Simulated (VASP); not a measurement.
Band gaps of MgCdS2 (space group P4/mmm) from VASP (PAW), without and with spin-orbit coupling. Semilocal levels are at their own relaxed cell, hybrids and mBJ at PBE's; 0.00 means no gap at that level.

The cell of the PBEsol run:

```cif
data_CdMgS2
_chemical_formula_sum 'Mg1 Cd1 S2'
_space_group_name_H-M_alt 'P4/mmm'
_space_group_IT_number 123
_space_group_name_Hall '-P 4 2'
_cell_length_a 3.75916
_cell_length_b 3.75916
_cell_length_c 5.30508
_cell_angle_alpha 90.000
_cell_angle_beta 90.000
_cell_angle_gamma 90.000
loop_
_atom_site_label
_atom_site_type_symbol
_atom_site_symmetry_multiplicity
_atom_site_Wyckoff_symbol
_atom_site_fract_x
_atom_site_fract_y
_atom_site_fract_z
_atom_site_occupancy
Mg1 Mg 1 d 0.50000 0.50000 0.50000 1
Cd1 Cd 1 a 0.00000 0.00000 0.00000 1
S1 S 1 b 0.00000 0.00000 0.50000 1
S2 S 1 c 0.50000 0.50000 0.00000 1
```

```
level   gap without SOC (eV)  gap with SOC (eV)  shift (eV)
------  --------------------  -----------------  ----------
PBEsol                  0.07                [?]         [?]
r2SCAN                  0.70                [?]         [?]
```

**Question.** Some entries are withheld; supply them.

**Answer.** 
- PBEsol, gap with SOC (eV): 0.07
- PBEsol, shift (eV): -0.00 (a very slight drop)
- r2SCAN, gap with SOC (eV): 0.70
- r2SCAN, shift (eV): -0.00 (a very slight drop)

Only levels that ran to the end are used. Left out are those held back, those with too coarse a band path, GW runs whose mesh misses a band edge, hybrids' fits of cells that aren't cubic and levels without matching references; a question may draw on a part of the rest.

The structure comes from a computed database's MgCdS2 entry (P4/mmm); how it stands against other phases isn't given here.
